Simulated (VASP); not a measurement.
OSZICAR of a VASP run on Sn (diamond):

OSZICAR:
```
       N       E                     dE             d eps       ncg     rms          rms(c)
DAV:   1     0.161456862147E+03    0.16146E+03   -0.14767E+04  6164   0.215E+03
DAV:   2    -0.334893583862E+02   -0.19495E+03   -0.19281E+03  6160   0.439E+02
DAV:   3    -0.530390482851E+02   -0.19550E+02   -0.19382E+02  6826   0.149E+02
DAV:   4    -0.536859709764E+02   -0.64692E+00   -0.64611E+00  6900   0.294E+01
DAV:   5    -0.537135017599E+02   -0.27531E-01   -0.27529E-01  8448   0.560E+00    0.473E+00
DAV:   6    -0.496109855596E+02    0.41025E+01   -0.13983E+00  6732   0.218E+01    0.227E+00
DAV:   7    -0.490224188175E+02    0.58857E+00   -0.51324E-01  6368   0.890E+00    0.893E-01
DAV:   8    -0.495439835133E+02   -0.52156E+00   -0.37967E-01  6174   0.593E+00    0.388E-01
DAV:   9    -0.494781244286E+02    0.65859E-01   -0.21071E-02  6332   0.132E+00    0.265E-01
DAV:  10    -0.494760177839E+02    0.21066E-02   -0.25882E-03  6372   0.537E-01    0.236E-01
DAV:  11    -0.494822409244E+02   -0.62231E-02   -0.52017E-03  6202   0.811E-01    0.507E-02
DAV:  12    -0.494894319090E+02   -0.71910E-02   -0.24732E-03  6186   0.536E-01    0.310E-02
DAV:  13    -0.494900730685E+02   -0.64116E-03   -0.18738E-04  6706   0.122E-01    0.267E-02
DAV:  14    -0.494905487894E+02   -0.47572E-03   -0.29315E-04  6164   0.210E-01    0.475E-03
DAV:  15    -0.494905757620E+02   -0.26973E-04   -0.34338E-05  6184   0.778E-02    0.318E-03
DAV:  16    -0.494905775661E+02   -0.18041E-05   -0.10917E-05  6164   0.342E-02    0.216E-03
DAV:  17    -0.494905828182E+02   -0.52521E-05   -0.19769E-06  6298   0.157E-02    0.170E-03
DAV:  18    -0.494905835189E+02   -0.70064E-06   -0.37732E-07  5150   0.735E-03    0.979E-04
DAV:  19    -0.494905835552E+02   -0.36303E-07   -0.30844E-07  4794   0.841E-03
   1 F= -.49490584E+02 E0= -.49490644E+02  d E =0.182518E-03
```

### Question
Which electronic solver shows in the log?

### Answer
It is blocked Davidson (ALGO = Normal, or the opening steps of other solvers). The INCAR had ALGO = Normal.

### Question
Can the final energy be trusted as converged?

### Answer
Self-consistency was reached. It stopped with EDIFF = 1E-7, NELM = 100 (r2SCAN meta-GGA, plane waves, VASP's PBE PAW potentials (set 64)).

The compound is Sn in the diamond structure, grey tin, stable below 13 °C. This cell was strained or had an atom moved on purpose.
